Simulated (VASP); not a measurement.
# Co3W (P-6m2) in VASP: single point with PBE

Aim: the single point of Co3W with PBE.

Everything below comes from runs of VASP 6.6.1. Logs are shortened: lines on timing, memory, paths and dates and some standing lists are left out, and cuts for length are marked.

## Step 1: The cell of the first run

Symmetry: P-6m2, No. 187, hexagonal system. The conventional cell has a = 2.635 Å, b = 2.635 Å, c = 8.243 Å, α = 90.00°, β = 90.00°, γ = 120.00°. Co (site symmetry 3m) has 9 Co at 2.47 to 2.63 Å and 3 W at 2.65 Å within 3.3 Å. Co (site symmetry -6m2) has 12 Co at 2.47 to 2.63 Å within 3.3 Å. Within 3.5 Å of W (site symmetry -6m2) lie 6 W at 2.63 Å and 6 Co at 2.65 Å.

## Step 2: Single point, PBE, collinear spin, ferrimagnetic start

File INCAR:

```
ALGO     = Normal         # electronic algorithm
EDIFF    = 1E-6           # SCF threshold, eV
ENCUT    = 690            # plane-wave cutoff, eV
GGA      = PE             # functional
GGA_COMPAT= F            
ISIF     = 2              # what is computed and relaxed
ISMEAR   = 0              # smearing method
ISPIN    = 2              # spin polarisation
LASPH    = T              # aspherical terms in the spheres
LCHARG   = F              # write CHGCAR
LMAXMIX  = 4              # l up to which the mixer works
LORBIT   = 11             # projections on sites
LREAL    = F              # projectors in reciprocal space
LWAVE    = F              # write WAVECAR
MAGMOM   = -3 3 3 0       # initial moments
NBANDS   = 44             # bands
NELM     = 200            # most SCF steps
PREC     = Accurate       # precision mode
SIGMA    = 0.1            # smearing width, eV
```

File KPOINTS:

```
k-points
0
Gamma
  6 6 2
```

File POSCAR:

```
Co3W
1.0
    2.6347853466      0.0000000000      0.0000000000
   -1.3173926733      2.2817910436      0.0000000000
    0.0000000000      0.0000000000      8.2427874476
Co W
3 1
Direct
    0.3333333333      0.6666666667      0.7634546634
    0.3333333333      0.6666666667      0.2365459782
    0.6666666667      0.3333333333      0.0000002571
    0.6666666667      0.3333333333      0.4999991013
```

Potentials or basis: VASP PAW PBE potentials, release 64 (Co_sv, W_sv).

The run is started by

```
$ cat potpaw_PBE.64/Co_sv/POTCAR potpaw_PBE.64/W_sv/POTCAR > POTCAR
$ mpirun -np 1 vasp_std > vasp.out
```

OUTCAR:

```text
EDIFF = 1E-6
   ENCUT = 690
   GGA = PE
   ISIF = 2
   ISMEAR = 0
   ISPIN = 2
   LASPH = T
   LORBIT = 11
   LREAL = F
   NELM = 200
   PREC = Accurate

 ion  position               nearest neighbor table
   1  0.333  0.667  0.763-   3 2.47   3 2.47   3 2.47   4 2.65   4 2.65   4 2.65
   2  0.333  0.667  0.237-   3 2.47   3 2.47   3 2.47   4 2.65   4 2.65   4 2.65
   3  0.667  0.333  0.000-   1 2.47   1 2.47   1 2.47   2 2.47   2 2.47   2 2.47
   4  0.667  0.333  0.500-   2 2.65   2 2.65   2 2.65   1 2.65   1 2.65   1 2.65

  LATTYP: Found a hexagonal cell.
 ALAT       =     2.6347853466
 C/A-ratio  =     3.1284474305

  Lattice vectors:

 A1 = (   2.6347853466,   0.0000000000,   0.0000000000)
 A2 = (  -1.3173926733,   2.2817910436,   0.0000000000)
 A3 = (   0.0000000000,   0.0000000000,   8.2427874476)

Analysis of symmetry for initial positions (statically):
=====================================================================
 Subroutine PRICEL returns:
 Original cell was already a primitive cell.

 Routine SETGRP: Setting up the symmetry group for a
 hexagonal supercell.

 Subroutine GETGRP returns: Found 12 space group operations
 (whereof 12 operations were pure point group operations)
 out of a pool of 24 trial point group operations.

The static configuration has the point symmetry D_3h.

Analysis of symmetry for dynamics (positions and initial velocities):
=====================================================================
 Subroutine PRICEL returns:
 Original cell was already a primitive cell.

 Routine SETGRP: Setting up the symmetry group for a
 hexagonal supercell.

 Subroutine GETGRP returns: Found 12 space group operations
 (whereof 12 operations were pure point group operations)
 out of a pool of 24 trial point group operations.

The dynamic configuration has the point symmetry D_3h.

Analysis of structural, dynamic, and magnetic symmetry:
=====================================================================
 Subroutine PRICEL returns:
 Original cell was already a primitive cell.

 Routine SETGRP: Setting up the symmetry group for a
 hexagonal supercell.

 Subroutine GETGRP returns: Found  6 space group operations
 (whereof  6 operations were pure point group operations)
 out of a pool of 24 trial point group operations.

The overall configuration has the point symmetry C_3v.

 Subroutine INISYM returns: Found  6 space group operations
 (whereof  6 operations are pure point group operations),
 and found     1 'primitive' translations

----------------------------------------------------------------------------------------

                                     Primitive cell

  volume of cell :      49.5559

  direct lattice vectors                    reciprocal lattice vectors
     2.634785347  0.000000000  0.000000000     0.379537559  0.219126112  0.000000000
    -1.317392673  2.281791044  0.000000000     0.000000000  0.438252224  0.000000000
     0.000000000  0.000000000  8.242787448     0.000000000  0.000000000  0.121318183

  length of vectors
     2.634785347  2.634785347  8.242787448     0.438252224  0.438252224  0.121318183

  position of ions in fractional coordinates (direct lattice)
     0.333333333  0.666666667  0.763454663
     0.333333333  0.666666667  0.236545978
     0.666666667  0.333333333  0.000000257
     0.666666667  0.333333333  0.499999101

  ion indices of the primitive-cell ions
   primitive index   ion index
                 1           1
                 2           2
                 3           3
                 4           4

----------------------------------------------------------------------------------------

 KPOINTS: k-points

Automatic generation of k-mesh.
 Grid dimensions read from file:
 generate k-points for:    6    6    2

 Generating k-lattice:

  Cartesian coordinates                     Fractional coordinates (reciprocal lattice)
     0.063256260  0.036521019  0.000000000     0.166666667  0.000000000  0.000000000
     0.000000000  0.073042037  0.000000000     0.000000000  0.166666667  0.000000000
     0.000000000  0.000000000  0.060659092     0.000000000  0.000000000  0.500000000

  Length of vectors
     0.073042037  0.073042037  0.060659092

  Shift w.r.t. Gamma in fractional coordinates (k-lattice)
     0.000000000  0.000000000  0.000000000

 Subroutine IBZKPT returns following result:
 ===========================================

 Found     14 irreducible k-points:

 Following reciprocal coordinates:
            Coordinates               Weight
  0.000000  0.000000  0.000000      1.000000
  0.166667  0.000000  0.000000      6.000000
  0.333333  0.000000  0.000000      6.000000
  0.500000  0.000000  0.000000      3.000000
  0.166667  0.166667  0.000000      6.000000
  0.333333  0.166667  0.000000     12.000000
  0.333333  0.333333  0.000000      2.000000
  0.000000  0.000000  0.500000      1.000000
  0.166667  0.000000  0.500000      6.000000
  0.333333  0.000000  0.500000      6.000000
  0.500000  0.000000  0.500000      3.000000
  0.166667  0.166667  0.500000      6.000000
  0.333333  0.166667  0.500000     12.000000
  0.333333  0.333333  0.500000      2.000000
   k-points           NKPTS =     14   k-points in BZ     NKDIM =     14   number of bands    NBANDS=     44
   number of dos      NEDOS =    301   number of ions     NIONS =      4
   total plane-waves  NPLWV =  41472
   dimension x,y,z NGX =    24 NGY =   24 NGZ =   72
   dimension x,y,z NGXF=    48 NGYF=   48 NGZF=  144
   ions per type =               3   1
   NGX,Y,Z   is equivalent  to a cutoff of  15.14, 15.14, 14.52 a.u.
   NGXF,Y,Z  is equivalent  to a cutoff of  30.29, 30.29, 29.04 a.u.
 SYSTEM =  unknown system
   PREC   = accura    normal or accurate (medium, high low for compatibility)
   ISTART =      0    job   : 0-new  1-cont  2-samecut
   ICHARG =      2    charge: 1-file 2-atom 10-const
   ISPIN  =      2    spin polarized calculation?
   LNONCOLLINEAR =      F non collinear calculations
   LSORBIT =      F    spin-orbit coupling
   LASPH  =      T    aspherical Exc in radial PAW
   ENCUT  =  690.0 eV  50.71 Ry    7.12 a.u.   5.64  5.64 17.65*2*pi/ulx,y,z
   NELM   =    200;   NELMIN=  2; NELMDL= -5     # of ELM steps
   EDIFF  = 0.1E-05   stopping-criterion for ELM
   LREAL  =      F    real-space projection
   EDIFFG = 0.1E-04   stopping-criterion for IOM
   NSW    =      0    number of steps for IOM
   IBRION =     -1    ionic relax: 0-MD 1-quasi-New 2-CG
   NFREE  =      0    steps in history (QN), initial steepest desc. (CG)
   ISIF   =      2    stress and relaxation
   ISYM   =      2    0-nonsym 1-usesym 2-fastsym
   POTIM  = 0.5000    time-step for ionic-motion
   TEBEG  =    0.0;   TEEND  =   0.0 temperature during run
   PSTRESS=    0.0 pullay stress
   NELECT =      65.0000    total number of electrons
   NUPDOWN=      -1.0000    fix difference up-down
   EMIN   =  10.00;   EMAX   =-10.00  energy-range for DOS
   EFERMI =   0.00;   METHOD = LEGACY
   ISMEAR =     0;   SIGMA  =   0.10  broadening in eV -4-tet -1-fermi 0-gaus
   EFERMI_NEDOS =   21; number of points for ismear=-14 and -15
   IALGO  =     38    algorithm
   IMIX   =      4    mixing-type and parameters
     AMIX     =   0.40;   BMIX     =  1.00
     AMIX_MAG =   1.60;   BMIX_MAG =  1.00
  volume/ion in A,a.u.               =      12.39        83.60
  Fermi-wavevector in a.u.,A,eV,Ry     =   1.792039  3.386463 43.693819  3.211405
  Thomas-Fermi vector in A             =   2.854484
   LORBIT       =     11    0 simple, 1 ext, 2 COOP (PROOUT), +10 PAW based schemes
   GGA     = PE    functional components
   LHFCALC =     F    Hartree Fock is set to
   AEXX    =    0.0000 exact exchange contribution
   IVDW    =     0    specifies the selected vdW correction
   LEPSILON=     F    determine dielectric tensor
   LRPA    =     F    only Hartree local field effects (RPA)
 spin polarized calculation
 Gauss-broadening in eV      SIGMA  =   0.10
  energy-cutoff  :      690.00
  volume of cell :       49.56
 maximum number of plane-waves:      2053
 NGX is ok and might be reduce to    24
   NGX = 11   NGY = 11   NGZ = 35

 number of electron      65.0000047 magnetization       3.7037363

 Free energy of the ion-electron system (eV)
  ---------------------------------------------------
  ext. energy  EPLUGINS =         0.00000000
  ---------------------------------------------------
  free energy    TOTEN  =       -33.45381965 eV

  energy without entropy =      -33.42728064  energy(sigma->0) =      -33.44055014

 E-fermi :  11.3322     XC(G=0): -13.6378

 val. band max:       11.3298610098   @ k =   0.3333   0.3333   0.0000
 cond. band min:      11.3327595448   @ k =   0.3333   0.3333   0.5000
 fundamental gap:      0.0028985350
 Fermi energy:        11.3322249566

 spin component 1

 k-point     1 :       0.0000    0.0000    0.0000
  band No.  band energies     occupation
      1     -84.6583      1.00000
      2     -84.2761      1.00000
      3     -84.2706      1.00000
      4     -62.4116      1.00000
      5     -47.9174      1.00000
      6     -47.8481      1.00000
[... 647 lines left out ...]
     43      21.6647      0.00000
     44      21.7115      0.00000
 Fermi energy:        11.3322249566

 spin component 2

 k-point     1 :       0.0000    0.0000    0.0000
  band No.  band energies     occupation
      1     -82.8289      1.00000
      2     -82.8225      1.00000
      3     -82.6931      1.00000
      4     -62.4766      1.00000
      5     -46.2265      1.00000
      6     -46.1657      1.00000
[... 647 lines left out ...]
     43      21.8319      0.00000
     44      22.0514      0.00000

------------------------ aborting loop because EDIFF is reached ----------------------------------------

  FORCE on cell =-STRESS in cart. coord.  units (eV):
  Direction    XX          YY          ZZ          XY          YZ          ZX
  --------------------------------------------------------------------------------------
  -------------------------------------------------------------------------------------
  Total       -0.7242245     -0.7242245     -0.5975035      0.0000000      0.0000000      0.0000000
  in kB      -23.4147008    -23.4147008    -19.3177169      0.0000000      0.0000000      0.0000000
  external PRESSURE =     -22.0490395 kB  Pullay stress =       0.0000000 kB

 VOLUME and BASIS-vectors are now :
 -----------------------------------------------------------------------------
  energy-cutoff  :      690.00
  volume of cell :       49.56
      direct lattice vectors                 reciprocal lattice vectors
     2.634785347  0.000000000  0.000000000     0.379537559  0.219126112  0.000000000
    -1.317392673  2.281791044  0.000000000     0.000000000  0.438252224  0.000000000
     0.000000000  0.000000000  8.242787448     0.000000000  0.000000000  0.121318183

 POSITION                                       TOTAL-FORCE (eV/Angst)
 -----------------------------------------------------------------------------------
     -0.00000      1.52119      6.29299        -0.000000      0.000000     -0.002650
     -0.00000      1.52119      1.94980         0.000000     -0.000000      0.008738
      1.31739      0.76060      0.00000         0.000000     -0.000000     -0.007519
      1.31739      0.76060      4.12139        -0.000000      0.000000      0.001431
 -----------------------------------------------------------------------------------
    total drift:                               -0.000001      0.000001      0.008759

  FREE ENERGIE OF THE ION-ELECTRON SYSTEM (eV)
  ---------------------------------------------------
  free  energy   TOTEN  =       -33.4538196486 eV

  energy  without entropy=      -33.4272806384  energy(sigma->0) =      -33.44055014

 total charge

# of ion       s       p       d       tot
------------------------------------------
    1        2.233   6.107   6.711  15.051
    2        2.233   6.108   6.705  15.045
    3        2.234   6.100   6.679  15.013
    4        2.444   6.335   3.511  12.290
--------------------------------------------------
tot          9.144  24.650  23.606  57.400

 magnetization (x)

# of ion       s       p       d       tot
------------------------------------------
    1       -0.002  -0.008   1.219   1.209
    2       -0.002  -0.008   1.221   1.211
    3       -0.003  -0.011   1.650   1.637
    4       -0.013  -0.040  -0.112  -0.166
--------------------------------------------------
tot         -0.020  -0.066   3.978   3.891
```

Run time: 15 min. Hardware: 1 thread of AMD EPYC 7R43 (Zen 3), shared host; peak memory 0.25 GiB.

What came out:

```yaml
Free_energy: -33.4538 eV
Pressure: -2.2 GPa
Largest_force: 0.009 eV/Å
Net_moment: 3.70 μB per cell
Site_moments: Co +1.21, +1.64 (each value once); W -0.17 μB
Valence_electrons_inside_the_program's_atomic_spheres: Co 15.05, 15.04, 15.01; W 12.29
```

Forces on the atoms (eV/Å):
```
Co   0.000  0.000 -0.003
Co   0.000  0.000  0.009
Co   0.000  0.000 -0.008
W    0.000  0.000  0.001
```

Caveat: the k points lie up to 0.46 Å⁻¹ apart; spin-orbit coupling is left out, which moves the levels of the heavy elements.
